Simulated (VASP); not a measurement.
# CrN (Pm-3m) in VASP: notebook

The runs below take CrN through single point, with PBE+U.

Program: VASP 6.6.1. These are calculated values, not measurements. Logs are shortened: lines on timing, memory, paths and dates and some standing lists are left out, and cuts for length are marked.

## Step 1: The cell of the first run

Symmetry: Pm-3m, No. 221, cubic system. Conventional cell: a = 2.606 Å, b = 2.606 Å, c = 2.606 Å, α = 90.00°, β = 90.00°, γ = 90.00°. Cr (site symmetry m-3m) has 8 N at 2.26 Å and 6 Cr at 2.61 Å within 3.0 Å. N (site symmetry m-3m) has 8 Cr at 2.26 Å and 6 N at 2.61 Å within 3.0 Å.

## Step 2: Single point, PBE+U, collinear spin, ferrimagnetic start

Input file INCAR:

```
SYSTEM = CrN
PREC     = Accurate       ! precision mode
ENCUT    = 700            ! plane-wave cutoff, eV
EDIFF    = 1E-6           ! SCF threshold, eV
ISMEAR   = 0              ! smearing method
SIGMA    = 0.05           ! smearing width, eV
LREAL    = .False.        ! projectors in reciprocal space
LASPH    = .True.         ! aspherical terms in the spheres
NELM     = 200            ! most SCF steps
ALGO     = Normal         ! electronic algorithm
ISIF     = 2              ! what is computed and relaxed
LWAVE    = .False.        ! write WAVECAR
LCHARG   = .False.        ! write CHGCAR
ISPIN    = 2              ! spin polarisation
MAGMOM   = 3.74 -1        ! initial moments
LORBIT   = 11             ! projections on sites
LMAXMIX  = 4              ! l up to which the mixer works
LDAU     = .True.         ! DFT+U
LDAUTYPE = 2            
LDAUL    = 2 -1           ! shell
LDAUU    = 7 0            ! U, eV
LDAUJ    = 0 0          
LDAUPRINT= 1            
GGA      = PE             ! functional
NBANDS   = 20             ! bands
GGA_COMPAT= .False.
```

Input file KPOINTS:

```
Automatic mesh
0
Gamma
  7 7 7
  0 0 0
```

Input file POSCAR:

```
CrN
1.0
    2.6064777300      0.0000000000      0.0000000000
    0.0000000000      2.6064777300      0.0000000000
    0.0000000000      0.0000000000      2.6064777300
Cr N
1 1
Direct
    0.0000000000      0.0000000000      0.0000000000
    0.5000000000      0.5000000000      0.5000000000
```

Potentials or basis: VASP PAW PBE potentials, release 64 (Cr_sv, N).

Started as:

```sh
cat potpaw_PBE.64/Cr_sv/POTCAR potpaw_PBE.64/N/POTCAR > POTCAR
mpirun -np 1 vasp_std > vasp.out
```

OUTCAR:

```text
SYSTEM = CrN
   PREC = Accurate
   ENCUT = 700
   EDIFF = 1E-6
   ISMEAR = 0
   LREAL = .False.
   LASPH = .True.
   NELM = 200
   ISIF = 2
   ISPIN = 2
   LORBIT = 11
   GGA = PE

 ion  position               nearest neighbor table
   1  0.000  0.000  0.000-   2 2.26   2 2.26   2 2.26   2 2.26   2 2.26   2 2.26   2 2.26   2 2.26

   2  0.500  0.500  0.500-   1 2.26   1 2.26   1 2.26   1 2.26   1 2.26   1 2.26   1 2.26   1 2.26

  LATTYP: Found a simple cubic cell.
 ALAT       =     2.6064777300

  Lattice vectors:

 A1 = (   2.6064777300,   0.0000000000,   0.0000000000)
 A2 = (   0.0000000000,   2.6064777300,   0.0000000000)
 A3 = (   0.0000000000,   0.0000000000,   2.6064777300)

Analysis of symmetry for initial positions (statically):
=====================================================================
 Subroutine PRICEL returns:
 Original cell was already a primitive cell.

 Routine SETGRP: Setting up the symmetry group for a
 simple cubic supercell.

 Subroutine GETGRP returns: Found 48 space group operations
 (whereof 48 operations were pure point group operations)
 out of a pool of 48 trial point group operations.

The static configuration has the point symmetry O_h .

Analysis of symmetry for dynamics (positions and initial velocities):
=====================================================================
 Subroutine PRICEL returns:
 Original cell was already a primitive cell.

 Routine SETGRP: Setting up the symmetry group for a
 simple cubic supercell.

 Subroutine GETGRP returns: Found 48 space group operations
 (whereof 48 operations were pure point group operations)
 out of a pool of 48 trial point group operations.

The dynamic configuration has the point symmetry O_h .

Analysis of structural, dynamic, and magnetic symmetry:
=====================================================================
 Subroutine PRICEL returns:
 Original cell was already a primitive cell.

 Routine SETGRP: Setting up the symmetry group for a
 simple cubic supercell.

 Subroutine GETGRP returns: Found 48 space group operations
 (whereof 48 operations were pure point group operations)
 out of a pool of 48 trial point group operations.

The overall configuration has the point symmetry O_h .

 Subroutine INISYM returns: Found 48 space group operations
 (whereof 48 operations are pure point group operations),
 and found     1 'primitive' translations

----------------------------------------------------------------------------------------

                                     Primitive cell

  volume of cell :      17.7077

  direct lattice vectors                    reciprocal lattice vectors
     2.606477730  0.000000000  0.000000000     0.383659522  0.000000000  0.000000000
     0.000000000  2.606477730  0.000000000     0.000000000  0.383659522  0.000000000
     0.000000000  0.000000000  2.606477730     0.000000000  0.000000000  0.383659522

  length of vectors
     2.606477730  2.606477730  2.606477730     0.383659522  0.383659522  0.383659522

  position of ions in fractional coordinates (direct lattice)
     0.000000000  0.000000000  0.000000000
     0.500000000  0.500000000  0.500000000

  ion indices of the primitive-cell ions
   primitive index   ion index
                 1           1
                 2           2

----------------------------------------------------------------------------------------

 KPOINTS: Automatic mesh

Automatic generation of k-mesh.
 Grid dimensions read from file:
 generate k-points for:    7    7    7

 Generating k-lattice:

  Cartesian coordinates                     Fractional coordinates (reciprocal lattice)
     0.054808503  0.000000000  0.000000000     0.142857143  0.000000000  0.000000000
[... 68 lines left out ...]
   EFERMI =   0.00;   METHOD = LEGACY
   ISMEAR =     0;   SIGMA  =   0.05  broadening in eV -4-tet -1-fermi 0-gaus
   EFERMI_NEDOS =   21; number of points for ismear=-14 and -15
   IALGO  =     38    algorithm
   IMIX   =      4    mixing-type and parameters
     AMIX     =   0.40;   BMIX     =  1.00
     AMIX_MAG =   1.60;   BMIX_MAG =  1.00
  volume/ion in A,a.u.               =       8.85        59.75
  Fermi-wavevector in a.u.,A,eV,Ry     =   1.675992  3.167166 38.218086  2.808950
  Thomas-Fermi vector in A             =   2.760514
   LORBIT       =     11    0 simple, 1 ext, 2 COOP (PROOUT), +10 PAW based schemes
 LDA+U is selected, type is set to LDAUTYPE =  2
   angular momentum for each species LDAUL =     2   -1
   U (eV)           for each species LDAUU =   7.0  0.0
   J (eV)           for each species LDAUJ =   0.0  0.0
   GGA     = PE    functional components
   LHFCALC =     F    Hartree Fock is set to
   AEXX    =    0.0000 exact exchange contribution
   IVDW    =     0    specifies the selected vdW correction
   LEPSILON=     F    determine dielectric tensor
   LRPA    =     F    only Hartree local field effects (RPA)
 spin polarized calculation
 Gauss-broadening in eV      SIGMA  =   0.05
  energy-cutoff  :      700.00
  volume of cell :       17.71
 maximum number of plane-waves:       756
 NGX is ok and might be reduce to    24
   NGX = 11   NGY = 11   NGZ = 11

atom =   1  type =  1  l = 2

 onsite density matrix

spin component  1

  0.6017  0.0000 -0.0000 -0.0000  0.0000
  0.0000  0.6017 -0.0000  0.0000  0.0000
 -0.0000 -0.0000  0.8730 -0.0000  0.0000
 -0.0000  0.0000 -0.0000  0.6017  0.0000
  0.0000  0.0000  0.0000  0.0000  0.8730

spin component  2

  0.0569 -0.0000  0.0000  0.0000  0.0000
 -0.0000  0.0569  0.0000  0.0000  0.0000
  0.0000  0.0000  0.0142  0.0000 -0.0000
  0.0000  0.0000  0.0000  0.0569 -0.0000
  0.0000  0.0000 -0.0000 -0.0000  0.0142

 occupancies and eigenvectors

  o =  0.0142  v =  0.0000  0.0000  0.0000  0.0000  0.0000 -0.0000 -0.0000  0.9998 -0.0000  0.0189      0.0000  0.0000  0.0000  0.0000  0.0000  0.0000  0.0000  0.0000  0.0000  0.0000
  o =  0.0142  v =  0.0000  0.0000  0.0000  0.0000  0.0000  0.0000  0.0000  0.0189 -0.0000 -0.9998      0.0000  0.0000  0.0000  0.0000  0.0000  0.0000  0.0000  0.0000  0.0000  0.0000
  o =  0.0569  v =  0.0000  0.0000  0.0000  0.0000  0.0000  0.0003  0.9967  0.0000  0.0811 -0.0000      0.0000  0.0000  0.0000  0.0000  0.0000  0.0000  0.0000  0.0000  0.0000  0.0000
  o =  0.0569  v =  0.0000  0.0000  0.0000  0.0000  0.0000 -0.8614 -0.0410 -0.0000  0.5062 -0.0000      0.0000  0.0000  0.0000  0.0000  0.0000  0.0000  0.0000  0.0000  0.0000  0.0000
  o =  0.0569  v =  0.0000  0.0000  0.0000  0.0000  0.0000  0.5079 -0.0700  0.0000  0.8586 -0.0000      0.0000  0.0000  0.0000  0.0000  0.0000  0.0000  0.0000  0.0000  0.0000  0.0000
  o =  0.6017  v =  1.0000  0.0000  0.0000  0.0000  0.0000  0.0000  0.0000  0.0000  0.0000  0.0000      0.0000  0.0000  0.0000  0.0000  0.0000  0.0000  0.0000  0.0000  0.0000  0.0000
  o =  0.6017  v =  0.0000 -0.1690  0.0000  0.9856 -0.0000  0.0000  0.0000  0.0000  0.0000  0.0000      0.0000  0.0000  0.0000  0.0000  0.0000  0.0000  0.0000  0.0000  0.0000  0.0000
  o =  0.6017  v =  0.0000 -0.9856  0.0000 -0.1690 -0.0000  0.0000  0.0000  0.0000  0.0000  0.0000      0.0000  0.0000  0.0000  0.0000  0.0000  0.0000  0.0000  0.0000  0.0000  0.0000
  o =  0.8730  v =  0.0000  0.0000 -0.0374 -0.0000 -0.9993  0.0000  0.0000  0.0000  0.0000  0.0000      0.0000  0.0000  0.0000  0.0000  0.0000  0.0000  0.0000  0.0000  0.0000  0.0000
  o =  0.8730  v =  0.0000 -0.0000 -0.9993  0.0000  0.0374  0.0000  0.0000  0.0000  0.0000  0.0000      0.0000  0.0000  0.0000  0.0000  0.0000  0.0000  0.0000  0.0000  0.0000  0.0000

 number of electron      19.0000016 magnetization       3.0077340

 Free energy of the ion-electron system (eV)
  ---------------------------------------------------
  ext. energy  EPLUGINS =         0.00000000
  ---------------------------------------------------
  free energy    TOTEN  =       -12.14278004 eV

  energy without entropy =      -12.13984992  energy(sigma->0) =      -12.14131498

 E-fermi :  12.0012     XC(G=0): -13.3839

 val. band max:       11.9884638536   @ k =   0.2857   0.1429   0.1429
 cond. band min:      12.0749440444   @ k =   0.2857   0.2857   0.1429
 fundamental gap:      0.0864801908
 Fermi energy:        12.0011875892

 spin component 1

 k-point     1 :       0.0000    0.0000    0.0000
  band No.  band energies     occupation
      1     -60.7107      1.00000
      2     -31.8793      1.00000
      3     -31.8793      1.00000
      4     -31.8793      1.00000
      5      -4.3919      1.00000
      6       6.2377      1.00000
[... 436 lines left out ...]
      6       5.3770      1.00000
[... 12 lines left out ...]
     19      36.3858      0.00000
     20      36.5469      0.00000
 Fermi energy:        12.0011875892

 spin component 2

 k-point     1 :       0.0000    0.0000    0.0000
  band No.  band energies     occupation
      1     -57.0333      1.00000
      2     -28.2379      1.00000
      3     -28.2379      1.00000
      4     -28.2379      1.00000
      5      -4.8951      1.00000
      6      11.0792      1.00000
[... 449 lines left out ...]
     19      37.3874      0.00000
     20      37.8184      0.00000

------------------------ aborting loop because EDIFF is reached ----------------------------------------

  FORCE on cell =-STRESS in cart. coord.  units (eV):
  Direction    XX          YY          ZZ          XY          YZ          ZX
  --------------------------------------------------------------------------------------
  -------------------------------------------------------------------------------------
  Total        2.5468092      2.5468092      2.5468092     -0.0000000     -0.0000000      0.0000000
  in kB      230.4331419    230.4331419    230.4331419     -0.0000000     -0.0000000      0.0000000
  external PRESSURE =     230.4331419 kB  Pullay stress =       0.0000000 kB

 VOLUME and BASIS-vectors are now :
 -----------------------------------------------------------------------------
  energy-cutoff  :      700.00
  volume of cell :       17.71
      direct lattice vectors                 reciprocal lattice vectors
     2.606477730  0.000000000  0.000000000     0.383659522  0.000000000  0.000000000
     0.000000000  2.606477730  0.000000000     0.000000000  0.383659522  0.000000000
     0.000000000  0.000000000  2.606477730     0.000000000  0.000000000  0.383659522

 POSITION                                       TOTAL-FORCE (eV/Angst)
 -----------------------------------------------------------------------------------
      0.00000      0.00000      0.00000         0.000000      0.000000      0.000000
      1.30324      1.30324      1.30324         0.000000      0.000000      0.000000
 -----------------------------------------------------------------------------------
    total drift:                                0.000000      0.000000     -0.000000

  FREE ENERGIE OF THE ION-ELECTRON SYSTEM (eV)
  ---------------------------------------------------
  free  energy   TOTEN  =       -12.1427800442 eV

  energy  without entropy=      -12.1398499152  energy(sigma->0) =      -12.14131498

 total charge

# of ion       s       p       d       tot
------------------------------------------
    1        2.113   5.992   3.723  11.828
    2        1.269   2.366   0.000   3.636
--------------------------------------------------
tot          3.382   8.358   3.723  15.463

 magnetization (x)

# of ion       s       p       d       tot
------------------------------------------
    1        0.019   0.017   3.331   3.368
    2       -0.015  -0.535   0.000  -0.550
--------------------------------------------------
tot          0.004  -0.518   3.331   2.818
```

Wall time 19 s (1 thread of AMD EPYC 7R13 (Zen 3), shared host); peak memory 0.12 GiB.

What came out:

- Free energy: -12.1428 eV
- Pressure: 23.0 GPa
- Band gap on the k mesh: zero (filled and empty bands overlap)
- Net moment: 3.01 μB per cell
- Site moments: Cr +3.37; N -0.55 μB
- Valence electrons inside the program's atomic spheres: Cr 11.83; N 3.64

Levels at points of the mesh, in eV from the Fermi level:
Spin up:
```tsv
k point	band 7	band 8	band 9	band 10	band 11	band 12	band 13	band 14	band 15	band 16
(0.00, 0.00, 0.00)	-5.76	-0.28	-0.28	-0.28	-0.02	-0.02	-0.02	5.93	15.22	15.22
```
Spin down:
| k point | band 5 | band 6 | band 7 | band 8 | band 9 | band 10 | band 11 | band 12 |
| --- | --- | --- | --- | --- | --- | --- | --- | --- |
| (0.00, 0.00, 0.00) | -16.90 | -0.92 | -0.92 | -0.92 | 1.86 | 1.86 | 6.44 | 6.44 |

Eigenvalues of the final occupation matrices:
| site | spin | trace | eigenvalues |
| --- | --- | --- | --- |
| site 1 d | 1 | 3.55 | 0.60 0.60 0.60 0.87 0.87 |
| site 1 d | 2 | 0.20 | 0.01 0.01 0.06 0.06 0.06 |

Caveat: the cell stands under pressure; a cell with one magnetic atom can't hold antiferromagnetic order, which such compounds often take. The state reached can hang on the start; a lower one may exist.

## Step 3: Single point, PBE+U, collinear spin, ferromagnetic start

Input file INCAR:

```
ALGO = Normal
EDIFF = 1E-6
ENCUT = 700
GGA = PE
GGA_COMPAT = False
ISIF = 2
ISMEAR = 0
ISPIN = 2
LASPH = True
LCHARG = False
LDAU = True
LDAUJ = 0 0
LDAUL = 2 -1
LDAUPRINT = 1
LDAUTYPE = 2
LDAUU = 7 0
LMAXMIX = 4
LORBIT = 11
LREAL = False
LWAVE = False
MAGMOM = 3 0
NBANDS = 20
NELM = 200
PREC = Accurate
SIGMA = 0.05
```

Input file KPOINTS:

```
k-points
0
Gamma
  7 7 7
```

POSCAR is that of step 2.

Potentials or basis: VASP PAW PBE potentials, release 64 (Cr_sv, N).

Started as:

```sh
cat potpaw_PBE.64/Cr_sv/POTCAR potpaw_PBE.64/N/POTCAR > POTCAR
mpirun -np 1 vasp_std > vasp.out
```

It took 17 s on 1 thread of Intel Xeon Platinum 8375C at 2.90GHz (Ice Lake), shared host; peak memory 0.15 GiB.

It converged, with:

| Property | Result |
| --- | --- |
| Free energy | -12.1428 eV |
| Pressure | 23.1 GPa |
| Band gap on the k mesh | zero (filled and empty bands overlap) |
| Net moment | 3.01 μB per cell |
| Site moments | Cr +3.37; N -0.55 μB |
| Valence electrons inside the program's atomic spheres | Cr 11.83; N 3.64 |

Levels at points of the mesh, in eV from the Fermi level:
Spin up:
| k point | band 8 | band 9 | band 10 | band 11 | band 12 | band 13 | band 14 | band 15 |
| --- | --- | --- | --- | --- | --- | --- | --- | --- |
| (0.00, 0.00, 0.00) | -0.28 | -0.28 | -0.28 | -0.02 | -0.02 | -0.02 | 5.93 | 15.22 |
Spin down:
```csv
k point,band 4,band 5,band 6,band 7,band 8,band 9,band 10,band 11,band 12,band 13
"(0.00, 0.00, 0.00)",-40.24,-16.90,-0.92,-0.92,-0.92,1.86,1.86,6.44,6.44,6.44
```

Eigenvalues of the final occupation matrices:
```csv
site,spin,trace,eigenvalues
site 1 d,1,3.55,0.60 0.60 0.60 0.87 0.87
site 1 d,2,0.20,0.01 0.01 0.06 0.06 0.06
```

Caveat: the cell stands under pressure; a cell with one magnetic atom can't hold antiferromagnetic order, which such compounds often take.

## Step 4: Single point, PBE+U, collinear spin, ferrimagnetic start

Input file INCAR:

```
ALGO = Normal ; EDIFF = 1E-6
ENCUT = 700 ; GGA = PE
GGA_COMPAT = False ; ISIF = 2
ISMEAR = 0 ; ISPIN = 2
LASPH = True ; LCHARG = False
LDAU = True ; LDAUJ = 0 0
LDAUL = 2 -1 ; LDAUPRINT = 1
LDAUTYPE = 2 ; LDAUU = 7 0
LMAXMIX = 4 ; LORBIT = 11
LREAL = False ; LWAVE = False
MAGMOM = 3.74 -1 ; NBANDS = 20
NELM = 200 ; PREC = Accurate
SIGMA = 0.05
```

KPOINTS is that of step 3.

POSCAR is that of step 3.

Started as:

```sh
cat potpaw_PBE.64/Cr_sv/POTCAR potpaw_PBE.64/N/POTCAR > POTCAR
mpirun -np 1 vasp_std > vasp.out
```

Run time: 18 s. Hardware: 1 thread of Intel Xeon Platinum 8259CL at 2.50GHz (Skylake/Cascade Lake), shared host; peak memory 0.15 GiB.

Results (log left out):

```yaml
Free_energy: -12.1428 eV
Pressure: 23.0 GPa
Band_gap_on_the_k_mesh: zero (filled and empty bands overlap)
Net_moment: 3.01 μB per cell
Site_moments: Cr +3.37; N -0.55 μB
Valence_electrons_inside_the_program's_atomic_spheres: Cr 11.83; N 3.64
```

Levels at points of the mesh, in eV from the Fermi level:
Spin up:
| k point | band 7 | band 8 | band 9 | band 10 | band 11 | band 12 | band 13 | band 14 | band 15 | band 16 |
| --- | --- | --- | --- | --- | --- | --- | --- | --- | --- | --- |
| (0.00, 0.00, 0.00) | -5.76 | -0.28 | -0.28 | -0.28 | -0.02 | -0.02 | -0.02 | 5.93 | 15.22 | 15.22 |
Spin down:
| k point | band 4 | band 5 | band 6 | band 7 | band 8 | band 9 | band 10 | band 11 | band 12 | band 13 |
| --- | --- | --- | --- | --- | --- | --- | --- | --- | --- | --- |
| (0.00, 0.00, 0.00) | -40.24 | -16.90 | -0.92 | -0.92 | -0.92 | 1.86 | 1.86 | 6.44 | 6.44 | 6.44 |

Eigenvalues of the final occupation matrices:
```tsv
site	spin	trace	eigenvalues
site 1 d	1	3.55	0.60 0.60 0.60 0.87 0.87
site 1 d	2	0.20	0.01 0.01 0.06 0.06 0.06
```

Caveat: the cell stands under pressure; a cell with one magnetic atom can't hold antiferromagnetic order, which such compounds often take. The state reached can hang on the start; a lower one may exist.

The gap in the log of VASP goes by the Fermi energy; the results here count the filled bands.